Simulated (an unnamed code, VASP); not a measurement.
# Cross-check of CuF between VASP and the unnamed code, part 2 of 2

One calculation is typed for both programs; each brings its own data sets. How far apart do they land? The cell is generated by rule, not measured, and may not be a known phase. The cell is taken from a series of runs on this material, whose earlier steps may have relaxed, scaled, displaced or heated it; both programs get it as it stands.

VASP 6.6.1 and the unnamed code.

So far. Step 2 (unnamed code: single point, PBEsol, pair 1): The run ends at a pressure of 0.01 GPa, with forces up to 0.015 eV/Å.

The structure was built from a prototype and need not be the compound's stable phase.

## (7) the unnamed code: single point, PBEsol, pair 2

Level of this step: the unnamed code beside VASP: Kohn-Sham DFT, plane waves, PBEsol (unnamed code).

The same cell, functional, mesh and smearing now go to the unnamed code, which takes its cutoff from its data sets.

The cell is taken from a series of runs on this material, whose earlier steps may have relaxed, scaled, displaced or heated it; both programs get it as it stands.

Contents of input.yaml:

```yaml
crystal:
  lattice:
    - [2.7533824351, -2.4657e-06, 0.0]
    - [-1.3766890822, 2.384500368, 0.0]
    - [0.0, 0.0, 6.7521585394]
  atoms:
    - { symbol: Cu, position: [0.3195414239, 0.6390828478, 0.047034047] }
    - { symbol: Cu, position: [0.6528747572, 0.3057495144, 0.547034047] }
    - { symbol: F, position: [0.3794646145, 0.758929229, 0.327965953] }
    - { symbol: F, position: [0.7127979478, 0.4255958956, 0.827965953] }
kpoints:
  mp_grid: { grid: [15, 15, 6] }
hamiltonian:
  xc: pbesol
scf:
  occupations: { method: methfessel_paxton, width: 0.15 }
output:
  forces: true
  stress: true
  eigenvalues: true
```

Run with:

```
> dft run input.yaml --threads 4 --pin off --max-ram 7168MiB --backend cpu --events-out ev --progress --plain --runs-dir out
```

Numbers of over 12 decimals in the logs are rounded to 6 here.

The log of the run:

```text
[...]
Crystal: 4 atoms, lattice volume = 44.331 Å³
Basis set: ecut = 420 eV, 857 PW (Γ), exchange–correlation on 40×40×96 points (8 copies of the dense FFT grid, shifted against one another)
Bands: 32, of which v1, the nominal top of the filled ones, is band 26 counted from 1 (25 counted from 0)
Symmetry: 2 space group operations
[...]
k-points: 368 of 1350 (time reversal used)
[...]
k-point 0: bands = [... 22 lower, 9.0261, 9.0657, 9.4070, 9.6165, 10.0137, 13.2711, 15.7514, 21.5859, ... 2 higher]
  k-point 1: bands = [... 22 lower, 9.0398, 9.0676, 9.3984, 9.6132, 10.1553, 12.8349, 16.2443, 20.8586, ... 2 higher]
  k-point 2: bands = [... 22 lower, 9.0656, 9.0703, 9.3938, 9.6064, 10.5595, 12.0114, 17.2542, 19.6478, ... 2 higher]
  k-point 367: bands = [... 22 lower, 9.1858, 9.4107, 9.6713, 9.8945, 13.1491, 14.1329, 19.3932, 19.7561, ... 2 higher]
[key lines of the parts left out:]
SCF converged after 9 iterations
Free energy (F): -14776.251317 eV
Fermi energy:    10.033928 eV
P = ⅓ Tr σ = 0.2370 GPa (2.370 kbar)
```

Run time: 11 s. Hardware: 4 threads of Arm Neoverse V2, shared host.

The run ends at a pressure of 0.24 GPa, with forces up to 0.32 eV/Å.

## (8) Side by side

What differs besides the data sets and the points named for the pairs above, as far as they apply: the data sets hold 52 valence electrons in the unnamed code (on its default PAW (the set named soft_2) files) and 36 in VASP. Total energies have different zeros and are not compared.

The two programs side by side:

```
      quantity  unnamed  VASP  difference
pressure (GPa)    0.24  0.47       -0.24
```

Forces (eV/Å; atoms numbered as in POSCAR):

```
atom        unnamed x, y, z           VASP x, y, z
 Cu1    0.000, 0.084, 0.220    0.000, 0.084, 0.187
 Cu2   0.000, -0.017, 0.322    0.000, 0.006, 0.296
  F3  0.000, -0.053, -0.292  0.000, -0.075, -0.267
  F4  0.000, -0.013, -0.250  0.000, -0.015, -0.216
```

The forces differ by 19 meV/Å r.m.s., which is 13.3 % of the r.m.s. force of 0.145 eV/Å (both taken over all components).

## (9) VASP: single point, PBEsol, pair 3

With cell and atoms fixed, the geometry can't cause a difference; cores, projectors, grids and the points listed under the comparison can.

Contents of INCAR:

```
SYSTEM = CuF
PREC = Accurate
ENCUT = 600
EDIFF = 1E-06
NELM = 120
ISMEAR = 1
SIGMA = 0.15
LREAL = .FALSE.
ALGO = Normal
GGA = PS
NBANDS = 24
LASPH = .TRUE.
LORBIT = 11
LWAVE = .FALSE.
LCHARG = .FALSE.
ISIF = 2
GGA_COMPAT = .FALSE.
KPAR = 2
```

Contents of POSCAR:

```
CuF
1.0
    2.7533824351     -0.0000024657      0.0000000000
   -1.3766890822      2.3845003680      0.0000000000
    0.0000000000      0.0000000000      6.7521585394
Cu F
2 2
Direct
    0.3132723741      0.6265447483      0.0470340470
    0.6466057074      0.2932114149      0.5470340470
    0.4004333786      0.8008667573      0.3279659530
    0.7337667119      0.4675334239      0.8279659530
```

Contents of KPOINTS:

```
Automatic mesh
0
Gamma
15 15 6
0 0 0
```

The projector-augmented-wave data sets are Cu and F (PBE family, release 64).

Run with:

```
> mpirun -np 2 vasp_std
```

The log of the run:

```text
[... set-up lines as in an earlier step ...]
 entering main loop
       N       E                     dE             d eps       ncg     rms          rms(c)
DAV:   1     0.368604612936E+03    0.36860E+03   -0.19606E+04 18168   0.264E+03
DAV:   2     0.282769421579E+02   -0.34033E+03   -0.32080E+03 17992   0.465E+02
DAV:   3    -0.170626778835E+02   -0.45340E+02   -0.43960E+02 23016   0.193E+02
DAV:   4    -0.183117227985E+02   -0.12490E+01   -0.12471E+01 21368   0.334E+01
[...]
DAV:  13    -0.159897570290E+02   -0.20523E-05   -0.92283E-05 25704   0.143E-01    0.104E-02
DAV:  14    -0.159897562172E+02    0.81181E-06   -0.11881E-05 25936   0.747E-02    0.364E-03
DAV:  15    -0.159897560700E+02    0.14723E-06   -0.61153E-07 10240   0.348E-02
   1 F= -.15989756E+02 E0= -.15991181E+02  d E =0.427450E-02
```

Hardware: 2 MPI ranks of Intel Xeon Platinum 8488C (Sapphire Rapids), shared host.

From OUTCAR (step 9):

```text
  Total        0.3893564      0.5378867     -0.0338403      0.0000001     -0.1433251     -0.0000001
  in kB       14.0718608     19.4399440     -1.2230342      0.0000048     -5.1799594     -0.0000046
  external PRESSURE =      10.7629236 kB  Pullay stress =       0.0000000 kB

 POSITION                                       TOTAL-FORCE (eV/Angst)
 -----------------------------------------------------------------------------------
      0.00000      1.49400      0.31758         0.000000      0.175333      0.386627
      1.37669      0.69916      3.69366         0.000000      0.216261      0.768851
      0.00000      1.90967      2.21448        -0.000000     -0.303187     -0.698187
      1.37669      1.11483      5.59056        -0.000000     -0.088407     -0.457291
 -----------------------------------------------------------------------------------
    total drift:                                0.000000     -0.000368     -0.001661

  FREE ENERGIE OF THE ION-ELECTRON SYSTEM (eV)
  ---------------------------------------------------
  free  energy   TOTEN  =       -15.9897560700 eV

  energy  without entropy=      -15.9940305744  energy(sigma->0) =      -15.99118090

[... 2 parts as in an earlier step ...]

[... 1 further part left out ...]
[key lines of the parts left out:]
E-fermi :   4.0587
```

The run ends at a pressure of 1.08 GPa, with forces up to 0.80 eV/Å.

## (10) the unnamed code: single point, PBEsol, pair 3

The same cell, functional, mesh and smearing now go to the unnamed code, which takes its cutoff from its data sets.

The cell is taken from a series of runs on this material, whose earlier steps may have relaxed, scaled, displaced or heated it; both programs get it as it stands.

input.yaml, the sections that differ from step 7:

```yaml
crystal:
  lattice:
    - [2.7533824351, -2.4657e-06, 0.0]
    - [-1.3766890822, 2.384500368, 0.0]
    - [0.0, 0.0, 6.7521585394]
  atoms:
    - { symbol: Cu, position: [0.3132723741, 0.6265447483, 0.047034047] }
    - { symbol: Cu, position: [0.6466057075, 0.2932114149, 0.547034047] }
    - { symbol: F, position: [0.4004333786, 0.8008667573, 0.327965953] }
    - { symbol: F, position: [0.733766712, 0.4675334239, 0.827965953] }
# kpoints, hamiltonian, scf, output: as in step 7
```

Run with:

```
> dft run input.yaml --threads 4 --pin off --max-ram 7168MiB --backend cpu --events-out ev --progress --plain --runs-dir out
```

The log of the run:

```text
[...]
Crystal: 4 atoms, lattice volume = 44.331 Å³
Basis set: ecut = 420 eV, 857 PW (Γ), exchange–correlation on 40×40×96 points (8 copies of the dense FFT grid, shifted against one another)
Bands: 32, of which v1, the nominal top of the filled ones, is band 26 counted from 1 (25 counted from 0)
Symmetry: 2 space group operations
[...]
k-points: 368 of 1350 (time reversal used)
[...]
k-point 0: bands = [... 22 lower, 9.0094, 9.0710, 9.2336, 9.6261, 9.9877, 13.3382, 15.7328, 21.6053, ... 2 higher]
  k-point 1: bands = [... 22 lower, 9.0014, 9.0513, 9.2397, 9.6401, 10.1427, 12.9033, 16.2238, 20.8619, ... 2 higher]
  k-point 2: bands = [... 22 lower, 8.9877, 9.0242, 9.2498, 9.6663, 10.5727, 12.0866, 17.2278, 19.6319, ... 2 higher]
  k-point 367: bands = [... 22 lower, 9.1458, 9.3055, 9.6231, 9.8890, 13.1351, 14.1350, 19.3064, 19.7438, ... 2 higher]
[key lines of the parts left out:]
SCF converged after 9 iterations
Free energy (F): -14776.226244 eV
Fermi energy:    10.076036 eV
P = ⅓ Tr σ = 0.7570 GPa (7.570 kbar)
```

Run time: 11 s. Hardware: 4 threads of Arm Neoverse V2, shared host.

The run ends at a pressure of 0.76 GPa, with forces up to 0.78 eV/Å.

## (11) Side by side

What differs besides the data sets and the points named for the pairs above, as far as they apply: the data sets hold 52 valence electrons in the unnamed code (on its default PAW (the set named soft_2) files) and 36 in VASP. Total energies have different zeros and are not compared.

The two programs side by side:

```
      quantity  unnamed  VASP  difference
pressure (GPa)    0.76  1.08       -0.32
```

Forces (eV/Å; atoms numbered as in POSCAR):

```
atom        unnamed x, y, z           VASP x, y, z
 Cu1    0.000, 0.177, 0.400    0.000, 0.175, 0.387
 Cu2    0.000, 0.175, 0.759    0.000, 0.216, 0.769
  F3  0.000, -0.263, -0.686  0.000, -0.303, -0.698
  F4  0.000, -0.089, -0.472  0.000, -0.088, -0.457
```

The forces differ by 18 meV/Å r.m.s., which is 5.0 % of the r.m.s. force of 0.367 eV/Å (both taken over all components).

## (12) Outcome

```
r.m.s. force difference (single point, PBEsol, pair 1) : 32 meV/Å
r.m.s. force difference (single point, PBEsol, pair 2) : 19 meV/Å
r.m.s. force difference (single point, PBEsol, pair 3) : 5.0 % of the r.m.s. force
```

**Reading.** The r.m.s. force difference is 32 meV/Å (single point, PBEsol, pair 1), beyond the 12 meV/Å picked in this series as the mark of a large difference. The data sets hold unlike numbers of valence electrons (52 in the unnamed code and 36 in VASP), so part of the differences may come from the potentials. Single point, PBEsol, pair 1, VASP with the data sets Cu_sv_GW and F and a cutoff of 700 eV: r.m.s. force difference goes from 32 to 8.3 meV/Å; the difference in pressure goes from -0.22 to 2.7 GPa. What causes the difference of the single point, PBEsol, pair 2 pair stays open here. What causes the difference of the single point, PBEsol, pair 3 pair stays open here. 4 further pairs of this series are not shown here. How closely two codes agree says nothing of how well the functional describes the real material.

[Lines on the potential files, build, host, timing and source positions are cut from VASP's logs without a mark.]

[Logs are printed without paths, hosts, clocks, repeated set-up lines and the standing remarks that a program may print on its own settings, such as how far it seeks lower states.]

[Hosts, paths, dates, database ids (printed as entryN), source tags and the programs' standing remarks are cut or masked in the printed files.]

[VASP runs that did not converge can be left out without a line of their own.]
